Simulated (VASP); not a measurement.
These are AM05 GGA, VASP's PBE PAW potentials (set 64) (plane waves; VASP) values and carry that method's errors.

Input for VASP

### KPOINTS
```
k-points along high-symmetry lines
8
Line-mode
Reciprocal
  0.000000   0.000000   0.000000 ! GAMMA
 -0.500000   0.500000   0.000000 ! Y

 -0.500000   0.500000   0.000000 ! Y
 -0.337048   0.662952   0.000000 ! C_0

  0.337048   0.337048   0.000000 ! SIGMA_0
  0.000000   0.000000   0.000000 ! GAMMA

  0.000000   0.000000   0.000000 ! GAMMA
  0.000000   0.000000   0.500000 ! Z

  0.000000   0.000000   0.500000 ! Z
  0.337048   0.337048   0.500000 ! A_0

 -0.337048   0.662952   0.500000 ! E_0
 -0.500000   0.500000   0.500000 ! T

 -0.500000   0.500000   0.500000 ! T
 -0.500000   0.500000   0.000000 ! Y

  0.000000   0.000000   0.000000 ! GAMMA
 -0.000000   0.500000   0.000000 ! S

 -0.000000   0.500000   0.000000 ! S
 -0.000000   0.500000   0.500000 ! R

 -0.000000   0.500000   0.500000 ! R
  0.000000   0.000000   0.500000 ! Z

  0.000000   0.000000   0.500000 ! Z
 -0.500000   0.500000   0.500000 ! T
```

INCAR:
```
SYSTEM  =  Ga
PREC  =  Accurate; ENCUT  =  520; LREAL  =  .FALSE.
LASPH  =  .TRUE.; ICHARG  =  11
EDIFF  =  1E-7; NELM  =  100; ALGO  =  Normal
LMAXMIX  =  4
ISMEAR  =  0; SIGMA  =  0.05
GGA  =  AM
LWAVE  =  .FALSE.; LCHARG  =  .FALSE.; LORBIT  =  11
```

### POSCAR
```
Ga
1
    2.2056294626    -3.8064164607    -0.0000000000
    2.2056294626     3.8064164607     0.0000000000
    0.0000000000    -0.0000000000     4.5370045274
Ga
4
Direct
  0.1555357272   0.8444642728   0.9181350715
  0.3444642728   0.6555357272   0.4181350715
  0.6555357272   0.3444642728   0.5818649285
  0.8444642728   0.1555357272   0.0818649285
```

POTCAR, in this order: Ga_d (PBE.64 set). Program: vasp_std. Read from the step before: CHGCAR.

The resulting files:

**OUTCAR**
```
 ion  position               nearest neighbor table
   1  0.156  0.844  0.918-   4 2.48   3 2.68   3 2.68   2 2.69   2 2.69   4 2.74   4 2.74
   2  0.344  0.656  0.418-   3 2.48   4 2.68   4 2.68   1 2.69   1 2.69   3 2.74   3 2.74
   3  0.656  0.344  0.582-   2 2.48   1 2.68   1 2.68   4 2.69   4 2.69   2 2.74   2 2.74
   4  0.844  0.156  0.082-   1 2.48   2 2.68   2 2.68   3 2.69   3 2.69   1 2.74   1 2.74
  LATTYP: Found a base centered orthorhombic cell.
 ALAT       =     4.4112589252
 B/A-ratio  =     1.7257733111
 C/A-ratio  =     1.0285056045
 Subroutine PRICEL returns:
 Original cell was already a primitive cell.
 Subroutine GETGRP returns: Found  8 space group operations
The static configuration has the point symmetry C_2h.
 The point group associated with its full space group is D_2h.
The dynamic configuration has the point symmetry C_2h.
 Subroutine INISYM returns: Found  8 space group operations
   k-points           NKPTS =     88   k-points in BZ     NKDIM =     88   number of bands    NBANDS=     31
   number of dos      NEDOS =    301   number of ions     NIONS =      4
   total plane-waves  NPLWV =  46656
   dimension x,y,z NGX =    36 NGY =   36 NGZ =   36
   dimension x,y,z NGXF=    72 NGYF=   72 NGZF=   72
   ions per type =               4
   PREC   = accura    normal or accurate (medium, high low for compatibility)
   ISTART =      0    job   : 0-new  1-cont  2-samecut
   ICHARG =     11    charge: 1-file 2-atom 10-const
   ISPIN  =      1    spin polarized calculation?
   LNONCOLLINEAR =      F non collinear calculations
   LSORBIT =      F    spin-orbit coupling
   INIWAV =      1    electr: 0-lowe 1-rand  2-diag
   ENCUT  =  520.0 eV  38.22 Ry    6.18 a.u.   8.18  8.18  8.44*2*pi/ulx,y,z
   NELM   =    100;   NELMIN=  2; NELMDL= -5     # of ELM steps
   EDIFF  = 0.1E-06   stopping-criterion for ELM
   LREAL  =      F    real-space projection
   NLSPLINE    = F    spline interpolate recip. space projectors
   LMAXMIX     =    4 max onsite mixed and CHGCAR
   VOSKOWN=      0    Vosko Wilk Nusair interpolation
   EDIFFG = 0.1E-05   stopping-criterion for IOM
   NSW    =      0    number of steps for IOM
   NBLOCK =      1;   KBLOCK =      1    inner block; outer block
   IBRION =     -1    ionic relax: 0-MD 1-quasi-New 2-CG
   NFREE  =      0    steps in history (QN), initial steepest desc. (CG)
   ISIF   =      2    stress and relaxation
   ISYM   =      2    0-nonsym 1-usesym 2-fastsym
   TEIN   =    0.0    initial temperature
   TEBEG  =    0.0;   TEEND  =   0.0 temperature during run
   SMASS  =  -3.00    Nose mass-parameter (am)
   PSTRESS=    0.0 pullay stress
   NELECT =      52.0000    total number of electrons
   EFERMI =   0.00;   METHOD = LEGACY
   ISMEAR =     0;   SIGMA  =   0.05  broadening in eV -4-tet -1-fermi 0-gaus
   IALGO  =     38    algorithm
   LDIAG  =      T    sub-space diagonalisation (order eigenvalues)
   IMIX   =      4    mixing-type and parameters
     AMIX     =   0.40;   BMIX     =  1.00
     AMIX_MAG =   1.60;   BMIX_MAG =  1.00
     AMIN     =   0.10
   GGA     = AM    functional components
   VOSKOWN =     0    Vosko Wilk Nusair interpolation
   LHFCALC =     F    Hartree Fock is set to
   LHFONE  =     F    Hartree Fock one center treatment
   AEXX    =    0.0000 exact exchange contribution
   IVDW    =     0    specifies the selected vdW correction
   LEPSILON=     F    determine dielectric tensor
   LRPA    =     F    only Hartree local field effects (RPA)
  energy-cutoff  :      520.00
  volume of cell :       76.18
      direct lattice vectors                 reciprocal lattice vectors
     2.205629463 -3.806416461  0.000000000     0.226692656 -0.131357145  0.000000000
     2.205629463  3.806416461  0.000000000     0.226692656  0.131357145  0.000000000
     0.000000000  0.000000000  4.537004527     0.000000000  0.000000000  0.220409743
 k-point     1 :   0.0000 0.0000 0.0000  plane waves:    2059
 k-point     2 :  -0.0714 0.0714 0.0000  plane waves:    2061
 k-point     3 :  -0.1429 0.1429 0.0000  plane waves:    2052
 k-point     4 :  -0.2143 0.2143 0.0000  plane waves:    2046
 k-point     5 :  -0.2857 0.2857 0.0000  plane waves:    2050
...
```

### OSZICAR
```
       N       E                     dE             d eps       ncg     rms          rms(c)
DAV:   1     0.358447711393E+03    0.35845E+03   -0.26339E+04  5509   0.321E+03
DAV:   2     0.313697026219E+02   -0.32708E+03   -0.32163E+03  5554   0.571E+02
DAV:   3    -0.910733135464E+01   -0.40477E+02   -0.39827E+02  6149   0.154E+02
DAV:   4    -0.103177363580E+02   -0.12104E+01   -0.12035E+01  6252   0.303E+01
DAV:   5    -0.103432736609E+02   -0.25537E-01   -0.25526E-01  6710   0.443E+00
DAV:   6    -0.103445599437E+02   -0.12863E-02   -0.12863E-02  7840   0.883E-01
DAV:   7    -0.103445731643E+02   -0.13221E-04   -0.13221E-04  6893   0.890E-02
DAV:   8    -0.103445735351E+02   -0.37079E-06   -0.37025E-06  7844   0.152E-02
DAV:   9    -0.103445735383E+02   -0.32232E-08   -0.36145E-08  4259   0.162E-03
   1 F= -.10344574E+02 E0= -.10343507E+02  d E =-.213244E-02
```

OUTCAR:
```
 val. band max:        5.1281783076   @ k =  -0.0714   0.0714   0.5000

 cond. band min:       5.1851985399   @ k =  -0.5000   0.5000   0.3571



 k-point     1 :       0.0000    0.0000    0.0000
  band No.  band energies     occupation
      1     -10.0297      2.00000
      2     -10.0123      2.00000
      3      -9.9678      2.00000
      4      -9.9557      2.00000
      5      -9.9536      2.00000
      6      -9.9194      2.00000
      7      -9.8617      2.00000
      8      -9.7991      2.00000
      9      -9.7622      2.00000
     10      -9.7526      2.00000
     11      -9.7421      2.00000
     12      -9.7407      2.00000
     13      -9.7161      2.00000
     14      -9.6885      2.00000
     15      -9.6510      2.00000
     16      -9.5995      2.00000
     17      -9.5490      2.00000
     18      -9.5425      2.00000
     19      -9.5023      2.00000
     20      -9.4353      2.00000
     21      -6.0757      2.00000
     22       0.8392      2.00000
     23       1.2335      2.00000
     24       3.4995      2.00000
     25       3.7894      2.00000
     26       4.3543      2.00000
     27       6.1092      0.00000
     28       6.1888      0.00000
     29       6.3577      0.00000
     30      10.4745      0.00000
     31      10.5664      0.00000

 k-point     2 :      -0.0714    0.0714    0.0000
  band No.  band energies     occupation
      1     -10.0327      2.00000
      2     -10.0102      2.00000
      3      -9.9650      2.00000
      4      -9.9624      2.00000
      5      -9.9522      2.00000
      6      -9.9216      2.00000
      7      -9.8664      2.00000
      8      -9.8025      2.00000
      9      -9.7795      2.00000
     10      -9.7690      2.00000
     11      -9.7211      2.00000
     12      -9.7160      2.00000
     13      -9.7114      2.00000
     14      -9.6887      2.00000
     15      -9.6453      2.00000
     16      -9.6041      2.00000
     17      -9.5490      2.00000
     18      -9.5439      2.00000
...
```

The density is held fixed in this step, so its total energy and stress have no physical meaning.

The crystal is elemental Ga in the alpha structure. It was relaxed first. It is a metal: the "val. band max" and "cond. band min" in the log are only levels on either side of the Fermi level at the sampled k-points, not the edges of a gap.
